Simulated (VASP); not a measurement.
# From one sheet to two: SnS monolayer, part 6 of 6

What are the lattice, gap and band positions of SnS monolayer, and what does a second sheet change?

VASP 6.6.1, plane waves and PAW; the level of theory is named at each step.

So far. Step 15 (A rigid stacking): Energy at zero smearing: -37.09594 eV. Step 16 (Relaxing the bilayer): The run ended after 24 ionic steps, 0.113 eV below its first step, once the forces on the free atoms met EDIFFG = -0.015.

## (17) Levels and bands of the bilayer

Level of this step: PBE with D3(BJ); plane waves and PAW (Sn, S) (VASP).

The same static run as for one sheet shows what the neighbour does to the levels.

Contents of INCAR:

```
SYSTEM = SnS
PREC = Normal
ENCUT = 350
EDIFF = 1E-06
NELM = 120
ISMEAR = 0
SIGMA = 0.03
LREAL = .FALSE.
ALGO = Fast
GGA = PE
IVDW = 12
NBANDS = 28
LORBIT = 11
LWAVE = .FALSE.
LCHARG = .FALSE.
KPAR = 4
IDIPOL = 3
LDIPOL = .TRUE.
DIPOL = 0.5 0.5 0.5
LVHAR = .TRUE.
LVACPOTAV = .TRUE.
NEDOS = 1500
```

Contents of POSCAR:

```
SnS
1.0
    4.3456146273      0.0000000000      0.0000000000
    0.0000000000      4.0676482876      0.0000000000
    0.0000000000      0.0000000000     25.9711523112
Sn S
4 4
Direct
    0.1112926751      0.0000000000      0.4499114275
    0.6078419193      0.5000000000      0.3379108208
    0.3921580807      0.0000000000      0.6620891792
    0.8887073249      0.5000000000      0.5500885725
    0.5141926396      0.5000000000      0.4373093849
    0.0141742110      0.0000000000      0.3503320470
    0.9858257890      0.5000000000      0.6496679530
    0.4858073604      0.0000000000      0.5626906151
```

Contents of KPOINTS:

```
Automatic mesh
0
Gamma
7 8 1
0 0 0
```

Contents of KPOINTS_OPT:

```
Line mode
14
Line-mode
Reciprocal
  0.00000000   0.00000000   0.00000000 GAMMA
 -0.50000000   0.00000000   0.00000000 X

 -0.50000000   0.00000000   0.00000000 X
 -0.50000000  -0.50000000   0.00000000 S

 -0.50000000  -0.50000000   0.00000000 S
  0.00000000  -0.50000000   0.00000000 Y

  0.00000000  -0.50000000   0.00000000 Y
  0.00000000   0.00000000   0.00000000 GAMMA

  0.00000000   0.00000000   0.00000000 GAMMA
 -0.50000000  -0.50000000   0.00000000 S
```

Potentials, in the order of the species: Sn and S (PBE family, release 64).

The run is started by

```
mpirun -np 4 vasp_std
```

What it wrote:

```text
[... set-up lines as in an earlier step ...]
 entering main loop
       N       E                     dE             d eps       ncg     rms          rms(c)
DAV:   1     0.236895723517E+03    0.23690E+03   -0.10824E+04  1120   0.773E+02
DAV:   2     0.623087236125E+00   -0.23627E+03   -0.22931E+03  1604   0.167E+02
DAV:   3    -0.351595878588E+02   -0.35783E+02   -0.35310E+02  1324   0.704E+01
DAV:   4    -0.368356509705E+02   -0.16761E+01   -0.16683E+01  1568   0.174E+01
DAV:   5    -0.368845099813E+02   -0.48859E-01   -0.48814E-01  1528   0.301E+00    0.111E+01
RMM:   6    -0.352834441347E+02    0.16011E+01   -0.32748E+00  1146   0.573E+00    0.713E+00
RMM:   7    -0.353375858335E+02   -0.54142E-01   -0.22991E+00  1232   0.451E+00    0.272E+00
RMM:   8    -0.352732966312E+02    0.64289E-01   -0.55119E-01  1185   0.275E+00    0.635E-01
RMM:   9    -0.352577312090E+02    0.15565E-01   -0.55205E-02  1400   0.995E-01    0.149E-01
RMM:  10    -0.352592470150E+02   -0.15158E-02   -0.21846E-02  1679   0.450E-01    0.148E-01
RMM:  11    -0.352588893643E+02    0.35765E-03   -0.74689E-03  1382   0.304E-01    0.970E-02
RMM:  12    -0.352585090690E+02    0.38030E-03   -0.10063E-03  1437   0.136E-01    0.524E-02
RMM:  13    -0.352589731518E+02   -0.46408E-03   -0.85435E-04  1431   0.924E-02    0.453E-02
RMM:  14    -0.352591127353E+02   -0.13958E-03   -0.17428E-04  1600   0.424E-02    0.259E-02
RMM:  15    -0.352593335294E+02   -0.22079E-03   -0.39500E-05  1403   0.241E-02    0.927E-03
RMM:  16    -0.352593756168E+02   -0.42087E-04   -0.13507E-05  1359   0.125E-02    0.640E-03
RMM:  17    -0.352594499220E+02   -0.74305E-04   -0.97112E-06  1253   0.939E-03    0.244E-03
RMM:  18    -0.352594694483E+02   -0.19526E-04   -0.10410E-05  1328   0.950E-03    0.752E-03
RMM:  19    -0.352595074505E+02   -0.38002E-04   -0.31036E-06  1108   0.604E-03    0.172E-03
RMM:  20    -0.352595182324E+02   -0.10782E-04   -0.11289E-06  1024   0.311E-03    0.268E-03
RMM:  21    -0.352595360235E+02   -0.17791E-04   -0.15905E-06   990   0.300E-03    0.115E-03
RMM:  22    -0.352595383876E+02   -0.23641E-05   -0.25555E-07   674   0.154E-03    0.732E-04
RMM:  23    -0.352595405283E+02   -0.21407E-05   -0.26727E-07   767   0.165E-03    0.279E-04
RMM:  24    -0.352595410611E+02   -0.53278E-06   -0.11025E-07   592   0.134E-03
 [... a notice as in an earlier step ...]

   1 F= -.37481938E+02 E0= -.37481938E+02  d E =-.376475E-12
 Start KPOINTS_OPT (optional k-point list driver)
k-point batch [1-20\70]
       N       E                     dE             ncg
DAV:   1     0.521658195403E+03   -0.87374E+04     1120
DAV:   2    -0.385431937929E+04   -0.43760E+04     1700
DAV:   3    -0.454182655240E+04   -0.68751E+03     1344
DAV:   4    -0.457243838688E+04   -0.30612E+02     1564
DAV:   5    -0.457329825968E+04   -0.85987E+00     1504
DAV:   6    -0.457333244145E+04   -0.34182E-01     1684
DAV:   7    -0.457333366848E+04   -0.12270E-02     1556
DAV:   8    -0.457333371351E+04   -0.45033E-04     1580
DAV:   9    -0.457333371379E+04   -0.28540E-06     1080
[...]
k-point batch [61-70\70]
       N       E                     dE             ncg
DAV:   1     0.735245867001E+03   -0.74766E+04      560
DAV:   2    -0.152381311069E+04   -0.22591E+04      776
DAV:   3    -0.184226836866E+04   -0.31846E+03      672
DAV:   4    -0.185607635748E+04   -0.13808E+02      784
DAV:   5    -0.185647179462E+04   -0.39544E+00      748
DAV:   6    -0.185649236403E+04   -0.20569E-01      856
DAV:   7    -0.185649282480E+04   -0.46077E-03      744
DAV:   8    -0.185649285250E+04   -0.27700E-04      768
DAV:   9    -0.185649285388E+04   -0.13809E-05      608
DAV:  10    -0.185649285398E+04   -0.93846E-07      472
```

It took 43 s on 4 MPI ranks of AMD EPYC 9R45, shared host; peak memory 1.4 GiB.

From OUTCAR (step 17):

```text
   NELECT =      40.0000    total number of electrons

 E-fermi :  -0.6005

 k-point     1 :       0.0000    0.0000    0.0000
  band No.  band energies     occupation
    ...
     16      -2.5522      2.00000
     17      -2.4971      2.00000
     18      -2.3895      2.00000
     19      -1.1778      2.00000
     20      -1.0352      2.00000
     21       0.7190      0.00000
     22       1.9821      0.00000
     23       2.2515      0.00000
     24       2.3648      0.00000
     25       2.7989      0.00000
    ...

 Edisp (eV)   -2.22240

  Total      -0.69647    -1.13196    -0.11774     0.00000     0.00000    -0.01845
  in kB      -2.43068    -3.95052    -0.41093     0.00000     0.00000    -0.06438
  external pressure =       -2.26 kB  Pullay stress =        0.00 kB

 POSITION                                       TOTAL-FORCE (eV/Angst)
 -----------------------------------------------------------------------------------
      0.48364      0.00000     11.68472         0.002444      0.000000      0.010259
      2.64145      2.03382      8.77593         0.006769      0.000000      0.003029
      1.70417      0.00000     17.19522        -0.006769      0.000000     -0.003029
      3.86198      2.03382     14.28643        -0.002444      0.000000     -0.010259
      2.23448      2.03382     11.35743         0.007235      0.000000      0.013769
      0.06160      0.00000      9.09853        -0.007993      0.000000      0.000634
      4.28402      2.03382     16.87263         0.007993      0.000000     -0.000634
      2.11113      0.00000     14.61372        -0.007235      0.000000     -0.013769
 -----------------------------------------------------------------------------------
    total drift:                                0.000000     -0.000000      0.000000

  FREE ENERGIE OF THE ION-ELECTRON SYSTEM (eV)
  ---------------------------------------------------
  free  energy   TOTEN  =       -37.4819379794 eV

  energy  without entropy=      -37.4819379794  energy(sigma->0) =      -37.48193798

 vacuum level on the upper side and lower side of the slab         3.801         3.801

[... 10 parts as in an earlier step ...]

[... 8 further parts left out ...]
```

This step gave:

```yaml
electronic_cycles: 24
fermi_energy: -0.6005 eV
least_gap_on_mesh_and_path: 1.191 eV
least_direct_gap_on_mesh_and_path: 1.440 eV
vacuum_levels: 3.801, 3.801 eV
ionisation_potentials_of_the_upper_and_lower_face: 4.492, 4.492 eV
electron_affinities_of_the_upper_and_lower_face: 3.301, 3.301 eV
```

The electronic bands at the labelled points (eV, zero at the valence-band top; v1 is the highest filled band, c1 the lowest empty one):

```csv
point,v4,v3,v2,v1,c1,c2,c3,c4
Γ,-1.81,-1.70,-0.49,-0.34,1.41,2.67,2.94,3.06
0.46 of the way,-1.05,-1.01,-0.62,-0.50,1.79,2.06,2.51,2.87
X,-0.80,-0.52,-0.47,0.00,1.50,1.68,1.81,2.02
0.46 of the way,-1.41,-1.19,-1.01,-0.85,2.16,2.20,2.99,3.03
S,-1.82,-1.82,-1.31,-1.31,3.11,3.11,3.15,3.15
0.46 of the way,-1.75,-1.75,-1.06,-1.06,2.17,2.17,3.14,3.14
Y,-0.98,-0.98,-0.68,-0.68,1.61,1.61,1.82,1.82
0.46 of the way,-1.34,-0.97,-0.59,-0.33,1.51,1.91,2.45,2.80
Γ,-1.81,-1.70,-0.49,-0.34,1.41,2.67,2.94,3.06
0.46 of the way,-1.21,-1.03,-0.63,-0.39,1.82,2.11,2.48,2.59
S,-1.82,-1.82,-1.31,-1.31,3.11,3.11,3.15,3.15
```

Of the projections kept (Sn, S), the largest for each band there; the rest of the weight can lie on other orbitals:

| point | v4 | v3 | v2 | v1 | c1 | c2 | c3 | c4 |
| --- | --- | --- | --- | --- | --- | --- | --- | --- |
| Γ | S 0.78 | S 0.61 | S 0.66 | S 0.65 | Sn 0.93 | Sn 0.75 | Sn 0.79 | Sn 0.83 |
| X | S 0.53 | Sn 0.57 | S 0.52 | Sn 0.60 | Sn 0.79 | Sn 0.74 | Sn 0.69 | Sn 0.66 |
| S | Sn 0.50 | Sn 0.50 | S 0.58 | S 0.58 | Sn 0.79 | Sn 0.79 | Sn 0.72 | Sn 0.72 |
| Y | Sn 0.65 | Sn 0.65 | Sn 0.60 | Sn 0.60 | Sn 0.75 | Sn 0.75 | Sn 0.65 | Sn 0.65 |
| Γ | S 0.78 | S 0.61 | S 0.66 | S 0.65 | Sn 0.93 | Sn 0.75 | Sn 0.79 | Sn 0.83 |
| S | Sn 0.50 | Sn 0.50 | S 0.58 | S 0.58 | Sn 0.79 | Sn 0.79 | Sn 0.72 | Sn 0.72 |

Zero at the Fermi level. The planar average of the electrostatic potential by height:

| height (Å) | planar average of the electrostatic potential (eV) |
| --- | --- |
| 0.0 | 4.40 |
| 0.5 | 4.40 |
| 1.0 | 4.40 |
| 1.5 | 4.40 |
| 2.0 | 4.40 |
| 2.5 | 4.40 |
| 3.0 | 4.40 |
| 3.5 | 4.40 |
| 4.0 | 4.40 |
| 4.5 | 4.40 |
| 5.0 | 4.40 |
| 5.5 | 4.40 |
| 6.0 | 4.38 |
| 6.5 | 4.33 |
| 7.0 | 4.10 |
| 7.5 | 3.26 |
| 8.0 | -0.658 |
| 8.5 | -7.01 |
| 9.0 | -12.6 |
| 9.5 | -7.11 |
| 10.0 | 1.46 |
| 10.5 | 1.19 |
| 11.0 | -7.96 |
| 11.5 | -12.5 |
| 12.0 | -6.44 |
| 12.5 | -0.548 |
| 13.0 | 2.36 |
| 13.5 | -0.821 |
| 14.0 | -6.91 |
| 14.5 | -12.6 |
| 15.0 | -7.38 |
| 15.5 | 1.39 |
| 16.0 | 1.28 |
| 16.5 | -7.68 |
| 17.0 | -12.5 |
| 17.5 | -6.54 |
| 18.0 | -0.363 |
| 18.5 | 3.38 |
| 19.0 | 4.12 |
| 19.5 | 4.33 |
| 20.0 | 4.38 |
| 20.5 | 4.40 |
| 21.0 | 4.40 |
| 21.5 | 4.40 |
| 22.0 | 4.40 |
| 22.5 | 4.40 |
| 23.0 | 4.40 |
| 23.5 | 4.40 |
| 24.0 | 4.40 |
| 24.5 | 4.40 |
| 25.0 | 4.40 |
| 25.5 | 4.40 |

Density of states in the PAW spheres, an atom over height of the layer and energy from the Fermi level.

Values in states/eV, 22 rows by 8 columns, each cell a mean:
```
0.00 0.00 0.00 0.00 0.00 0.00 0.00 0.00
0.01 0.01 0.01 0.02 0.02 0.01 0.01 0.01
0.13 0.23 0.27 0.33 0.33 0.27 0.23 0.13
0.63 0.67 0.49 0.44 0.44 0.49 0.67 0.63
0.44 0.49 0.44 0.46 0.46 0.44 0.49 0.44
0.27 0.32 0.28 0.27 0.27 0.28 0.32 0.27
0.36 0.78 0.79 0.29 0.29 0.79 0.78 0.36
0.38 0.66 0.81 0.29 0.29 0.81 0.66 0.38
0.35 0.61 0.56 0.29 0.29 0.56 0.61 0.35
0.36 0.63 0.53 0.38 0.38 0.53 0.63 0.36
0.34 0.49 0.54 0.39 0.39 0.54 0.49 0.34
0.20 0.27 0.31 0.26 0.26 0.31 0.27 0.20
0.21 0.26 0.30 0.30 0.30 0.30 0.26 0.21
0.11 0.09 0.14 0.14 0.14 0.14 0.09 0.11
0.10 0.05 0.05 0.10 0.10 0.05 0.05 0.10
0.12 0.05 0.05 0.09 0.09 0.05 0.05 0.12
0.16 0.08 0.08 0.19 0.19 0.08 0.08 0.16
0.37 0.15 0.15 0.45 0.45 0.15 0.15 0.37
1.03 0.22 0.21 0.57 0.57 0.21 0.22 1.03
0.74 0.16 0.16 0.60 0.60 0.16 0.16 0.74
0.31 0.07 0.13 0.65 0.65 0.13 0.07 0.31
0.06 0.02 0.04 0.25 0.25 0.04 0.02 0.06
```
Columns: height of the layer (Å) from 8.8 to 17.2 (not evenly spaced); rows upwards: energy from the Fermi level (eV) from -7.9 to 0.5.

The map of layer states is cut here 0.5 eV above the Fermi level, so it leaves out the states above that.

The vacuum level lies 4.49 eV above the highest filled level at the upper face; both faces agree, as the slab has next to no dipole.

The program found no field-free point at its default tolerance, but its printed level agrees with the flat part of the planar average.

## (18) Derived quantities

This step: monolayer and bilayer, PBE + D3(BJ); plane waves and PAW (VASP 6.6.1).

This step runs nothing: it gathers the runs above.

This step gave:

| Item | Value |
| --- | --- |
| polarisability per area of the slab or monolayer | 0.4307 Å |
| gap with spin orbit | 1.582 eV |
| binding energy | -34.25 meV/Å² |
| interlayer gap | 2.602 Å |
| bilayer gap | 1.191 eV |
| bilayer level below vacuum | 4.492 eV |
| lattice a | 4.346 Å |
| lattice b | 4.068 Å |
| thickness | 2.936 Å |
| monolayer gap | 1.656 eV |
| ionisation potential at the upper face | 4.718 eV |

VASP counts both for electrons: a positive EFIELD is a field along -c, and a positive dipole, in electrons times A, points along -c. Field, by row:

| EFIELD (eV/Å) | dipole along z of the monolayer (e Å) | energy change of the monolayer (eV) |
| --- | --- | --- |
| -0.1 | -0.05287 | -0.002645 |
| 0 | 0 | 0 |
| 0.1 | 0.05287 | -0.002645 |

Rigid sheets, 3.1 Å apart. Stackings, by row:

```
                              stacking  energy above the lowest (meV/Å²)
turned by 180 degrees, shift 0.50 0.00                                 0
     same orientation, shift 0.00 0.50                            0.6311
     same orientation, shift 0.50 0.00                             2.546
turned by 180 degrees, shift 0.00 0.50                             4.082
     same orientation, shift 0.00 0.00                             7.779
turned by 180 degrees, shift 0.00 0.00                             10.61
turned by 180 degrees, shift 0.50 0.50                             15.46
     same orientation, shift 0.50 0.50                             22.68
```

The polarisability is the slope of the dipole against the field, as a volume for each unit of area.

## (19) Outcome

| Quantity | Value |
| --- | --- |
| lattice a | 4.35 Å |
| monolayer gap | 1.66 eV |
| gap with spin orbit | 1.58 eV |
| binding energy | -34.3 meV/Å² |
| interlayer gap | 2.60 Å |
| bilayer gap | 1.19 eV |
| polarisability per area of the slab or monolayer | 0.431 Å |

**Reading.** The monolayer relaxes to a = 4.346 Å and b = 4.068 Å and has a gap of 1.66 eV (1.58 eV with spin-orbit coupling). The ionisation potential is 4.72 eV at both faces. Of 8 rigid stackings the lowest has the upper sheet turned by 180 degrees and shifted by (0.50, 0.00) in cell vectors, and the highest lies 22.7 meV/Å² above it. Relaxed, the sheets lie 2.60 Å apart and bind by 34.3 meV/Å². The next stacking lies close, and only the lowest was relaxed, so the order could change. The second sheet narrows the gap, to 1.19 eV. All runs are without spin polarisation. The bilayer keeps the monolayer's lattice, and only high-symmetry stackings were tried. Semilocal gaps are too small. Levels against the vacuum, binding and the bilayer's gap are without spin-orbit coupling.

[Lines on the potential files, build, host, timing and source positions are cut from VASP's logs without a mark.]

[Logs are printed without paths, hosts, clocks, repeated set-up lines and the standing remarks that a program may print on its own settings, such as how far it seeks lower states.]

[Hosts, paths, dates, database ids (printed as entryN), source tags and the programs' standing remarks are cut or masked in the printed files.]

[Runs that stopped without an error message from VASP are left out.]

[In band tables of VASP the shares of atoms and orbitals are scaled to a sum of 1 inside the atoms' spheres.]
